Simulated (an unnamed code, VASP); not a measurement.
## Two plane-wave programs on YCu

Contents of INCAR:

```
SYSTEM = YCu
ALGO = Normal
EDIFF = 1E-6
ENCUT = 520
GGA = PE
ISIF = 2
ISMEAR = -1
LASPH = .True.
LCHARG = .True.
LELF = .True.
LREAL = .False.
LVHAR = .True.
LWAVE = .False.
NELM = 100
PREC = Accurate
SIGMA = 0.05
```

Contents of KPOINTS:

```
k-points
0
Gamma
  8 8 8
  0 0 0
```

The input POSCAR:

```
YCu
1.0
    0.0143900000      2.8780000000      2.8780000000
    2.8780000000      0.0143900000      2.8780000000
    2.8923900000      2.8923900000      0.0000000000
Y Cu
1 1
Direct
    0.5000000000      0.5000000000      0.5000000000
    0.0000000000      0.0000000000      0.0000000000
```

The input input.yaml:

```yaml
crystal:
  lattice:
    - [0.01439, 2.878, 2.878]
    - [2.878, 0.01439, 2.878]
    - [2.89239, 2.89239, 0.0]
  atoms:
    - { symbol: "Y", position: [0.5, 0.5, 0.5] }
    - { symbol: Cu, position: [0.0, 0.0, 0.0] }
hamiltonian:
  xc: pbe
  pseudopotentials: { kind: paw }
kpoints:
  mp_grid: { grid: [8, 8, 8] }
scf:
  occupations: { method: fermi_dirac, width: 0.05 }
output:
  forces: true
  stress: true
  eigenvalues: true
```

Change from the starting cell: strain = 0.01.

Alike in both runs: task single point; functional PBE; k mesh 8 × 8 × 8; occupations fermi-dirac, width 0.05 eV; no spin polarisation.

```csv
,VASP,unnamed code
version,VASP 6.6.1,unnamed code
potentials or method,"VASP PAW PBE potentials, release 64 (Y_sv, Cu)",unnamed-code PAW
plane-wave cutoff (eV),520,420
valence electrons in the cell,22,30
```

|  | VASP | unnamed code | unnamed code less VASP |
| --- | --- | --- | --- |
| gap on the k mesh at the Fermi level (eV) | none | none | - |
| pressure (GPa) | 0.1 | 0.0 | -0.11 |
| largest component of the traceless stress (GPa) | 0.05 | 0.05 | +0.003 |

A gap of «none» marks a metal or a gap that the smearing closes. With one functional, cell and mesh, what is left measures potentials, basis and numerics. The two sets of potentials don't hold the same shells in valence.

Cost of the runs:

|  | VASP | unnamed code |
| --- | --- | --- |
| wall time | not given | 3.3 s |
| run on | 1 core | 2 threads |
| processor | Intel Xeon Platinum 8488C (Sapphire Rapids) | Arm Neoverse V1 |
| launch command | `mpirun -np 1 vasp_std > vasp.out` | `dft run input.yaml --threads 2 --pin off --max-ram 5632MiB --backend cpu --events-out ev --progress --plain --runs-dir out` |

Each time is that of a single run on a shared host, so it is rough. A time includes anything else that the run computed. The unnamed code was a development build. These times show the scale of the cost.
